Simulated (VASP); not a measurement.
These are optB88-vdW, VASP's PBE PAW potentials (set 64) (plane waves; VASP 6.6.1) values and carry that method's errors.

Input for VASP

POSCAR:
```
TlCl
1
    3.8361607140    -0.0000000000    -0.0000000000
    0.0000000000     3.8361607140    -0.0000000000
   -0.0000000000     0.0000000000     3.8361607140
Tl Cl
1 1
Direct
  0.0000000000   0.0000000000   0.0000000000
  0.5000000000   0.5000000000   0.5000000000
```

### KPOINTS
```
k-points along high-symmetry lines
15
Line-mode
Reciprocal
  0.000000   0.000000   0.000000 ! GAMMA
  0.000000   0.500000   0.000000 ! X

  0.000000   0.500000   0.000000 ! X
  0.500000   0.500000   0.000000 ! M

  0.500000   0.500000   0.000000 ! M
  0.000000   0.000000   0.000000 ! GAMMA

  0.000000   0.000000   0.000000 ! GAMMA
  0.500000   0.500000   0.500000 ! R

  0.500000   0.500000   0.500000 ! R
  0.000000   0.500000   0.000000 ! X

  0.500000   0.500000   0.500000 ! R
  0.500000   0.500000   0.000000 ! M
```

INCAR:
```
! general
SYSTEM    =  TlCl
PREC      =  Accurate
ENCUT     =  520   ! plane-wave cut-off (eV)
LREAL     =  .FALSE.
LASPH     =  .TRUE.   ! aspherical one-centre terms
ICHARG    =  11

! electronic loop
EDIFF     =  1E-7
NELM      =  100   ! most electronic steps
ALGO      =  Normal   ! blocked Davidson
LMAXMIX   =  4

! smearing
ISMEAR    =  0
SIGMA     =  0.05

! functional
GGA       =  BO
LUSE_VDW  =  .TRUE.
AGGAC     =  0.0
PARAM1    =  0.1833333333
PARAM2    =  0.22

! output
LWAVE     =  .FALSE.
LCHARG    =  .FALSE.
LORBIT    =  11   ! lm-projected
```

POTCAR, in this order: Tl_d Cl (PBE.64 set). Program: vasp_std. Read from the step before: CHGCAR.

Output of the run:

File OSZICAR:
```
       N       E                     dE             d eps       ncg     rms          rms(c)
DAV:   1     0.102425035321E+03    0.10243E+03   -0.10266E+04  2608   0.126E+03
DAV:   2     0.276869885639E+01   -0.99656E+02   -0.96424E+02  3126   0.255E+02
DAV:   3    -0.118541931409E+01   -0.39541E+01   -0.39480E+01  2754   0.455E+01
DAV:   4    -0.121408877732E+01   -0.28669E-01   -0.28667E-01  3060   0.465E+00
DAV:   5    -0.121445611093E+01   -0.36733E-03   -0.36733E-03  2982   0.517E-01
DAV:   6    -0.121446360393E+01   -0.74930E-05   -0.74930E-05  3042   0.712E-02
DAV:   7    -0.121446379326E+01   -0.18933E-06   -0.18931E-06  3012   0.106E-02
DAV:   8    -0.121446379790E+01   -0.46375E-08   -0.46499E-08  2296   0.176E-03
   1 F= -.12144638E+01 E0= -.12144638E+01  d E =-.500217E-13
```

File OUTCAR:
```
 val. band max:        2.4808402591   @ k =   0.0000   0.5000   0.0000

 cond. band min:       4.6025023052   @ k =   0.0000   0.5000   0.0000



 k-point     1 :       0.0000    0.0000    0.0000
  band No.  band energies     occupation
      1     -11.2086      2.00000
      2      -7.4173      2.00000
      3      -7.4173      2.00000
      4      -7.1728      2.00000
      5      -7.1728      2.00000
      6      -7.1728      2.00000
      7      -2.1178      2.00000
      8       1.0168      2.00000
      9       1.0168      2.00000
     10       1.0168      2.00000
     11      10.2314      0.00000
     12      10.2314      0.00000
     13      10.2315      0.00000
     14      10.4677      0.00000

 k-point     2 :       0.0000    0.0357    0.0000
  band No.  band energies     occupation
      1     -11.2057      2.00000
      2      -7.4171      2.00000
      3      -7.4151      2.00000
      4      -7.1739      2.00000
      5      -7.1739      2.00000
      6      -7.1728      2.00000
      7      -2.1295      2.00000
      8       1.0218      2.00000
      9       1.0218      2.00000
     10       1.0265      2.00000
     11       9.9213      0.00000
     12      10.2161      0.00000
     13      10.2161      0.00000
     14      10.4755      0.00000

 k-point     3 :       0.0000    0.0714    0.0000
  band No.  band energies     occupation
      1     -11.1970      2.00000
      2      -7.4166      2.00000
      3      -7.4085      2.00000
      4      -7.1769      2.00000
      5      -7.1769      2.00000
      6      -7.1725      2.00000
      7      -2.1635      2.00000
      8       1.0367      2.00000
      9       1.0367      2.00000
     10       1.0558      2.00000
     11       9.4769      0.00000
     12      10.1709      0.00000
     13      10.1709      0.00000
     14      10.4988      0.00000

 k-point     4 :       0.0000    0.1071    0.0000
  band No.  band energies     occupation
      1     -11.1828      2.00000
...
```

The density is held fixed in this step, so its total energy and stress have no physical meaning. Unless said otherwise, spin-orbit coupling is left out, though it shifts the bands of the heavy elements here.

The compound is TlCl in the CsCl type structure. It was relaxed first.
